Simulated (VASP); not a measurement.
Level of theory: LDA (Ceperley-Alder, Perdew-Zunger), VASP's LDA PAW potentials (set 64) (plane waves; VASP).

Input for VASP

**KPOINTS**
```
Regular mesh
0
gamma
11 11 11
0 0 0
```

INCAR:
```
# general
SYSTEM  = BP
PREC    = Accurate
ENCUT   = 620
LREAL   = .FALSE.   # projection in real space or not
LASPH   = .TRUE.   # aspherical one-centre terms

# electronic loop
EDIFF   = 1E-6
NELM    = 100   # most electronic steps
ALGO    = Normal   # blocked Davidson

# smearing
ISMEAR  = 0   # Gaussian
SIGMA   = 0.05   # width (eV)

# ions
IBRION  = 2   # conjugate gradients
NSW     = 40
ISIF    = 3
EDIFFG  = -0.02   # ionic stop
PSTRESS = 450

# output
LWAVE   = .FALSE.
LCHARG  = .FALSE.
```

**POSCAR**
```
BP
1.0
  0.0000000000   2.1120518474   2.1120518474
  2.1120518474   0.0000000000   2.1120518474
  2.1120518474   2.1120518474   0.0000000000
B P
1 1
Cart
  4.2241036948   4.2241036948   4.2241036948
  1.0560259237   1.0560259237   1.0560259237
```

POTCAR, in this order: B P (LDA.64 set). Program: vasp_std.

**Question.** Predict the energy per atom (σ→0), without the pV term.

**Answer.** 
The energy per atom (σ→0) comes out as -6.970 eV/atom.

### OSZICAR
```
...
DAV:   6    -0.141570174808E+02    0.12000E+01   -0.27802E+00  1088   0.101E+01    0.523E+00
DAV:   7    -0.139539669202E+02    0.20305E+00   -0.61690E-01  1360   0.493E+00    0.153E+00
DAV:   8    -0.139399247461E+02    0.14042E-01   -0.40830E-02   992   0.145E+00    0.338E-01
DAV:   9    -0.139399698674E+02   -0.45121E-04   -0.53701E-04  1336   0.235E-01    0.225E-01
DAV:  10    -0.139399535794E+02    0.16288E-04   -0.12084E-04   960   0.781E-02    0.309E-02
DAV:  11    -0.139399552842E+02   -0.17048E-05   -0.29540E-06  1320   0.148E-02    0.440E-02
DAV:  12    -0.139399552751E+02    0.91554E-08   -0.71684E-07   560   0.515E-03
   1 F= -.86476407E+01 E0= -.86476407E+01  d E =-.864764E+01
```

F and E0 in the last line include the pV term, so they are enthalpies per cell. The compound is BP in the zinc blende structure. It was relaxed first under an external pressure of 45 GPa.
